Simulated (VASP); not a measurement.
# MgAu (R-3m) in VASP: notebook, part 2 of 2

VASP 6.6.1. Earlier steps stand in the parts before.

### Step 3. Relaxation of cell and atoms, PBE

File INCAR:

```
SYSTEM = MgAu
PREC = Accurate
ENCUT = 600
EDIFF = 1E-7
ISMEAR = 1
SIGMA = 0.2
LREAL = .False.
LASPH = .True.
NELM = 80
ALGO = Normal
ISIF = 3
LWAVE = .False.
LCHARG = .False.
GGA = PE
IBRION = 2
NSW = 80
EDIFFG = -0.001
```

File KPOINTS:

```
Automatic mesh
0
Gamma
  12 12 12
  0 0 0
```

File POSCAR:

```
MgAu
1.0
    3.9464117858      1.6089215388      1.6089215388
    1.6089215388      3.9464117858      1.6089215388
    1.6089215388      1.6089215388      3.9464117858
Au Mg
1 1
Direct
    0.0000000000      0.0000000000      0.0000000000
    0.5000000000      0.5000000000      0.5000000000
```

Potentials or basis: VASP PAW PBE potentials, release 64 (Au, Mg).

On the command line:

```sh
cat potpaw_PBE.64/Au/POTCAR potpaw_PBE.64/Mg/POTCAR > POTCAR
mpirun -np 1 vasp_std > vasp.out
```

OUTCAR:

```text
SYSTEM = MgAu
   PREC = Accurate
   ENCUT = 600
   EDIFF = 1E-7
   ISMEAR = 1
   LREAL = .False.
   LASPH = .True.
   NELM = 80
   ISIF = 3
   GGA = PE
   IBRION = 2
   NSW = 80
   EDIFFG = -0.001

 ion  position               nearest neighbor table
   1  0.000  0.000  0.000-   2 2.81   2 2.81   2 2.81   2 2.81   2 2.81   2 2.81
   2  0.500  0.500  0.500-   1 2.81   1 2.81   1 2.81   1 2.81   1 2.81   1 2.81

  LATTYP: Found a trigonal (rhomboedric) cell.
 ALAT       =     4.5553729835
 COS(alpha) =     0.7366994712

  Lattice vectors:

 A1 = (   3.9464117858,   1.6089215388,   1.6089215388)
 A2 = (   1.6089215388,   3.9464117858,   1.6089215388)
 A3 = (   1.6089215388,   1.6089215388,   3.9464117858)

Analysis of symmetry for initial positions (statically):
=====================================================================
 Subroutine PRICEL returns:
 Original cell was already a primitive cell.

 Routine SETGRP: Setting up the symmetry group for a
 trigonal (rhombohedral) supercell.

 Subroutine GETGRP returns: Found 12 space group operations
 (whereof 12 operations were pure point group operations)
 out of a pool of 12 trial point group operations.

The static configuration has the point symmetry D_3d.

Analysis of symmetry for dynamics (positions and initial velocities):
=====================================================================
 Subroutine PRICEL returns:
 Original cell was already a primitive cell.

 Routine SETGRP: Setting up the symmetry group for a
 trigonal (rhombohedral) supercell.

 Subroutine GETGRP returns: Found 12 space group operations
 (whereof 12 operations were pure point group operations)
 out of a pool of 12 trial point group operations.

The dynamic configuration has the point symmetry D_3d.

 Subroutine INISYM returns: Found 12 space group operations
 (whereof 12 operations are pure point group operations),
 and found     1 'primitive' translations

----------------------------------------------------------------------------------------

                                     Primitive cell

  volume of cell :      39.1445

  direct lattice vectors                    reciprocal lattice vectors
     3.946411786  1.608921539  1.608921539     0.331733467 -0.096075805 -0.096075805
     1.608921539  3.946411786  1.608921539    -0.096075805  0.331733467 -0.096075805
     1.608921539  1.608921539  3.946411786    -0.096075805 -0.096075805  0.331733467

  length of vectors
     4.555372984  4.555372984  4.555372984     0.358480423  0.358480423  0.358480423

  position of ions in fractional coordinates (direct lattice)
     0.000000000  0.000000000  0.000000000
     0.500000000  0.500000000  0.500000000

  ion indices of the primitive-cell ions
   primitive index   ion index
                 1           1
                 2           2

----------------------------------------------------------------------------------------

 KPOINTS: Automatic mesh

Automatic generation of k-mesh.
 Grid dimensions read from file:
 generate k-points for:   12   12   12

 Generating k-lattice:

[... 49 lines left out ...]
   NGX,Y,Z   is equivalent  to a cutoff of  13.14, 13.14, 13.14 a.u.
   NGXF,Y,Z  is equivalent  to a cutoff of  26.28, 26.28, 26.28 a.u.
 SYSTEM =  MgAu
   PREC   = accura    normal or accurate (medium, high low for compatibility)
   ISTART =      0    job   : 0-new  1-cont  2-samecut
   ICHARG =      2    charge: 1-file 2-atom 10-const
   ISPIN  =      1    spin polarized calculation?
   LNONCOLLINEAR =      F non collinear calculations
   LSORBIT =      F    spin-orbit coupling
   LASPH  =      T    aspherical Exc in radial PAW
   ENCUT  =  600.0 eV  44.10 Ry    6.64 a.u.   9.10  9.10  9.10*2*pi/ulx,y,z
   NELM   =     80;   NELMIN=  2; NELMDL= -5     # of ELM steps
   EDIFF  = 0.1E-06   stopping-criterion for ELM
   LREAL  =      F    real-space projection
   EDIFFG = -.1E-02   stopping-criterion for IOM
   NSW    =     80    number of steps for IOM
   IBRION =      2    ionic relax: 0-MD 1-quasi-New 2-CG
   NFREE  =      1    steps in history (QN), initial steepest desc. (CG)
   ISIF   =      3    stress and relaxation
   ISYM   =      2    0-nonsym 1-usesym 2-fastsym
   POTIM  = 0.5000    time-step for ionic-motion
   TEBEG  =    0.0;   TEEND  =   0.0 temperature during run
   PSTRESS=    0.0 pullay stress
   NELECT =      13.0000    total number of electrons
   NUPDOWN=      -1.0000    fix difference up-down
   EMIN   =  10.00;   EMAX   =-10.00  energy-range for DOS
   EFERMI =   0.00;   METHOD = LEGACY
   ISMEAR =     1;   SIGMA  =   0.20  broadening in eV -4-tet -1-fermi 0-gaus
   EFERMI_NEDOS =   21; number of points for ismear=-14 and -15
   IALGO  =     38    algorithm
   IMIX   =      4    mixing-type and parameters
     AMIX     =   0.40;   BMIX     =  1.00
     AMIX_MAG =   1.60;   BMIX_MAG =  1.00
  volume/ion in A,a.u.               =      19.57       132.08
  Fermi-wavevector in a.u.,A,eV,Ry     =   1.133702  2.142387 17.487312  1.285281
  Thomas-Fermi vector in A             =   2.270405
   LORBIT       =      0    0 simple, 1 ext, 2 COOP (PROOUT), +10 PAW based schemes
   GGA     = PE    functional components
   LHFCALC =     F    Hartree Fock is set to
   AEXX    =    0.0000 exact exchange contribution
   IVDW    =     0    specifies the selected vdW correction
   LEPSILON=     F    determine dielectric tensor
   LRPA    =     F    only Hartree local field effects (RPA)
 conjugate gradient relaxation of ions
 non-spin polarized calculation
 Methfessel and Paxton  Order N= 1 SIGMA  =   0.20
  energy-cutoff  :      600.00
  volume of cell :       39.14
 maximum number of plane-waves:      1335
   NGX = 19   NGY = 19   NGZ = 19

--------------------------------------- Ionic step        1  -------------------------------------------

 number of electron      13.0000001 magnetization

 Free energy of the ion-electron system (eV)
  ---------------------------------------------------
  ext. energy  EPLUGINS =         0.00000000
  ---------------------------------------------------
  free energy    TOTEN  =        -5.50229076 eV

  energy without entropy =       -5.50236460  energy(sigma->0) =       -5.50231538

------------------------ aborting loop because EDIFF is reached ----------------------------------------

  FORCE on cell =-STRESS in cart. coord.  units (eV):
  Direction    XX          YY          ZZ          XY          YZ          ZX
  --------------------------------------------------------------------------------------
  -------------------------------------------------------------------------------------
  Total       -0.0466443     -0.0466443     -0.0466443     -0.0089159     -0.0089159     -0.0089159
  in kB       -1.9091433     -1.9091433     -1.9091433     -0.3649243     -0.3649243     -0.3649243
  external PRESSURE =      -1.9091433 kB  Pullay stress =       0.0000000 kB
[... 59 lines left out ...]
--------------------------------------- Ionic step        3  -------------------------------------------

 number of electron      13.0000001 magnetization

 Free energy of the ion-electron system (eV)
  ---------------------------------------------------
  ext. energy  EPLUGINS =         0.00000000
  ---------------------------------------------------
  free energy    TOTEN  =        -5.50236078 eV

  energy without entropy =       -5.50241440  energy(sigma->0) =       -5.50237865

 E-fermi :   5.5779     XC(G=0): -10.3994

 val. band max:        5.5655690806   @ k =  -0.4167   0.1667   0.1667
 cond. band min:       5.5924211909   @ k =   0.3333   0.1667   0.0833
 fundamental gap:      0.0268521103
 Fermi energy:         5.5778819175

 k-point     1 :       0.0000    0.0000    0.0000
  band No.  band energies     occupation
      1      -2.6567      2.00000
      2       0.3259      2.00000
      3       1.2913      2.00000
      4       1.2913      2.00000
      5       1.6990      2.00000
      6       1.6990      2.00000
      7       6.5474     -0.00000
      8       9.7589      0.00000
      9      16.5338      0.00000
     10      16.5338      0.00000
[... 287 lines left out ...]
 k-point    24 :      -0.4167    0.1667    0.0000
  band No.  band energies     occupation
      1       0.3057      2.00000
      2       0.4813      2.00000
      3       1.0973      2.00000
      4       1.1375      2.00000
      5       1.9141      2.00000
      6       4.3740      2.00000
      7       4.7033      2.00000
      8       8.4587     -0.00000
      9      10.9004      0.00000
     10      11.6445      0.00000

 [... further k-points ...]

------------------------ aborting loop because EDIFF is reached ----------------------------------------

  FORCE on cell =-STRESS in cart. coord.  units (eV):
  Direction    XX          YY          ZZ          XY          YZ          ZX
  --------------------------------------------------------------------------------------
  -------------------------------------------------------------------------------------
  Total        0.0011634      0.0011634      0.0011634     -0.0011576     -0.0011576     -0.0011576
  in kB        0.0477489      0.0477489      0.0477489     -0.0475091     -0.0475091     -0.0475091
  external PRESSURE =       0.0477489 kB  Pullay stress =       0.0000000 kB
[... 17 lines left out ...]
  FREE ENERGIE OF THE ION-ELECTRON SYSTEM (eV)
  ---------------------------------------------------
  free  energy   TOTEN  =        -5.5023607804 eV

  energy  without entropy=       -5.5024143958  energy(sigma->0) =       -5.50237865

 reached required accuracy - stopping structural energy minimisation
```

OSZICAR:

```text
N       E                     dE             d eps       ncg     rms          rms(c)
DAV:   1     0.569270729649E+02    0.56927E+02   -0.62329E+03  3852   0.121E+03
DAV:   2    -0.450992828787E+01   -0.61437E+02   -0.57112E+02  4130   0.202E+02
DAV:   3    -0.589284106602E+01   -0.13829E+01   -0.13746E+01  4500   0.301E+01
DAV:   4    -0.589939320644E+01   -0.65521E-02   -0.65509E-02  4128   0.226E+00
[... 18 lines left out ...]
DAV:   1    -0.550243153127E+01   -0.74675E-04   -0.11965E-03  3980   0.380E-01    0.548E-02
DAV:   2    -0.550236283606E+01    0.68695E-04   -0.36479E-04  3928   0.188E-01    0.170E-02
DAV:   3    -0.550236178607E+01    0.10500E-05   -0.24288E-06  3918   0.162E-02    0.102E-02
DAV:   4    -0.550236080434E+01    0.98173E-06   -0.90690E-07  3958   0.573E-03    0.731E-04
DAV:   5    -0.550236078039E+01    0.23950E-07   -0.46949E-08  1976   0.198E-03
   3 F= -.55023608E+01 E0= -.55023787E+01  d E =-.700169E-04
```

CONTCAR:

```text
MgAu
   1.00000000000000
     3.9422387340075740    1.6064781735118698    1.6064781735118698
     1.6064781735118698    3.9422387340075740    1.6064781735118698
     1.6064781735118698    1.6064781735118698    3.9422387340075740
  Au              Mg
     1     1
Direct
     0.0000000000000000    0.0000000000000000    0.0000000000000000
     0.5000000000000000    0.5000000000000000    0.5000000000000000

  0.00000000E+00  0.00000000E+00  0.00000000E+00
  0.00000000E+00  0.00000000E+00  0.00000000E+00
```

Wall time 2.6 min (1 thread of Intel Xeon Platinum 8488C (Sapphire Rapids), shared host); peak memory 0.3 GiB.

Results:

- Free energy: -5.5024 eV
- Relaxed volume: 19.52 Å³/atom
- Relaxed cell: a = 4.550 Å, b = 4.550 Å, c = 4.550 Å, α = 42.57°, β = 42.57°, γ = 42.57°
- Space group after relaxing (to 0.1 Å): R-3m (No. 166)
- Energy gained by relaxing: 0.0 meV/atom
- Ionic steps: 3
- Pressure after relaxing: 0.0 GPa
- Band gap on the k mesh: zero (an odd number of electrons rules out a gap without spin polarisation)

Final structure:
```yaml
crystal:
  lattice:
    - [3.94224, 1.60648, 1.60648]
    - [1.60648, 3.94224, 1.60648]
    - [1.60648, 1.60648, 3.94224]
  atoms:
    - { symbol: Au, position: [0.00000, 0.00000, 0.00000] }
    - { symbol: Mg, position: [0.50000, 0.50000, 0.50000] }
```

Levels at points of the mesh, in eV from the Fermi level:
```csv
k point,band 5,band 6,band 7,band 8,band 9,band 10
"(0.00, 0.00, 0.00)",-3.88,-3.88,0.97,4.18,10.96,10.96
"(0.50, 0.00, 0.00)",-2.98,-2.17,-1.07,3.25,5.70,7.82
"(0.50, 0.50, 0.00)",-2.98,-1.71,-0.62,0.74,4.32,5.87
"(0.50, 0.50, 0.50)",-4.27,-3.79,-3.79,9.74,9.98,9.98
```

Caveat: spin-orbit coupling is left out, which moves the levels of the heavy elements.
